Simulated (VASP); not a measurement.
Computed with MS2 meta-GGA, VASP's PBE PAW potentials (set 64) (plane waves; VASP).

VASP ran on this input.

### KPOINTS
```
K-points
0
G
  6 6 6
0 0 0
```

INCAR:
```
ALGO=Normal
LMIXTAU=.True.
PREC=Accurate
ENCUT=520   # plane-wave cut-off (eV)
EDIFF=1E-7   # SCF stop (eV)
LWAVE=.False.
LCHARG=.False.
SYSTEM=Mg2Si
ISIF=2   # forces and stress, cell fixed
NELM=100
METAGGA=MS2
ISMEAR=0   # Gaussian
LREAL=.False.   # projection in real space or not
LASPH=.True.   # aspherical one-centre terms
SIGMA=0.05   # width (eV)
```

**POSCAR**
```
Mg2Si
6.3109530
  0.0000000000   0.4999999850   0.4999999850
  0.4999999850   0.0000000000   0.4999999850
  0.4999999850   0.4999999850   0.0000000000
Mg Si
2 1
Direct
  0.2500000000   0.2500000000   0.2500000000
  0.7500000000   0.7500000000   0.7500000000
  0.0000000000   1.0000000000   0.0000000000
```

POTCAR, in this order: Mg Si (PBE.64 set). Program: vasp_std.

What VASP printed:

OSZICAR:
```
       N       E                     dE             d eps       ncg     rms          rms(c)
DAV:   1    -0.100302113790E+02   -0.10030E+02   -0.27865E+03   256   0.712E+02
DAV:   2    -0.252626847649E+02   -0.15232E+02   -0.14820E+02   368   0.745E+01
DAV:   3    -0.255382037888E+02   -0.27552E+00   -0.27552E+00   352   0.113E+01
DAV:   4    -0.255394718842E+02   -0.12681E-02   -0.12681E-02   384   0.729E-01
DAV:   5    -0.255394740692E+02   -0.21849E-05   -0.21849E-05   352   0.260E-02    0.554E+00
DAV:   6    -0.199719258499E+02    0.55675E+01   -0.23057E+00   256   0.135E+01    0.287E+00
DAV:   7    -0.203500723235E+02   -0.37815E+00   -0.10645E+00   264   0.908E+00    0.135E+00
DAV:   8    -0.202917688796E+02    0.58303E-01   -0.38620E-01   256   0.724E+00    0.612E-01
DAV:   9    -0.202650490852E+02    0.26720E-01   -0.10599E-01   328   0.278E+00    0.764E-01
DAV:  10    -0.203008645103E+02   -0.35815E-01   -0.78626E-02   264   0.198E+00    0.155E-01
DAV:  11    -0.203056489296E+02   -0.47844E-02   -0.45135E-03   256   0.749E-01    0.114E-01
DAV:  12    -0.203064428573E+02   -0.79393E-03   -0.90527E-03   264   0.955E-01    0.631E-02
DAV:  13    -0.203070050660E+02   -0.56221E-03   -0.24233E-03   256   0.473E-01    0.335E-02
DAV:  14    -0.203069979491E+02    0.71169E-05   -0.12685E-04   288   0.139E-01    0.135E-02
DAV:  15    -0.203070596924E+02   -0.61743E-04   -0.89757E-05   288   0.981E-02    0.518E-03
DAV:  16    -0.203070626022E+02   -0.29098E-05   -0.77063E-06   288   0.429E-02    0.237E-03
DAV:  17    -0.203070601151E+02    0.24870E-05   -0.63775E-06   256   0.413E-02    0.110E-03
DAV:  18    -0.203070657523E+02   -0.56372E-05   -0.13311E-06   312   0.201E-02    0.209E-04
DAV:  19    -0.203070638064E+02    0.19459E-05   -0.12426E-07   304   0.626E-03    0.182E-04
DAV:  20    -0.203070642878E+02   -0.48134E-06   -0.68684E-09   168   0.109E-03    0.132E-04
DAV:  21    -0.203070640905E+02    0.19721E-06   -0.26769E-09   160   0.606E-04    0.334E-05
DAV:  22    -0.203070641815E+02   -0.90930E-07   -0.55673E-10   160   0.330E-04
   1 F= -.20307064E+02 E0= -.20307064E+02  d E =-.201859E-11
```

### OUTCAR
```
------------------------ aborting loop because EDIFF is reached ----------------------------------------
  FORCE on cell =-STRESS in cart. coord.  units (eV):
  Direction    XX          YY          ZZ          XY          YZ          ZX
  --------------------------------------------------------------------------------------
  Total        0.0117990      0.0117990      0.0117990      0.0000000     -0.0000000      0.0000000
  in kB        0.3008378      0.3008378      0.3008378      0.0000000     -0.0000000      0.0000000
  external PRESSURE =       0.3008378 kB  Pullay stress =       0.0000000 kB
  volume of cell :       62.84
      direct lattice vectors                 reciprocal lattice vectors
     0.000000000  3.155476405  3.155476405    -0.158454679  0.158454679  0.158454679
     3.155476405  0.000000000  3.155476405     0.158454679 -0.158454679  0.158454679
     3.155476405  3.155476405  0.000000000     0.158454679  0.158454679 -0.158454679
 POSITION                                       TOTAL-FORCE (eV/Angst)
 -----------------------------------------------------------------------------------
      1.57774      1.57774      1.57774         0.000000      0.000000      0.000000
      4.73321      4.73321      4.73321         0.000000     -0.000000     -0.000000
      0.00000      0.00000      0.00000        -0.000000      0.000000     -0.000000
 -----------------------------------------------------------------------------------
    total drift:                               -0.000000      0.000000      0.000000
  FREE ENERGIE OF THE ION-ELECTRON SYSTEM (eV)
  ---------------------------------------------------
  free  energy   TOTEN  =       -20.3070641815 eV

  energy  without entropy=      -20.3070641815  energy(sigma->0) =      -20.30706418
```
(Selected blocks of OUTCAR.)

The compound is Mg2Si in the antifluorite structure. It was relaxed first.
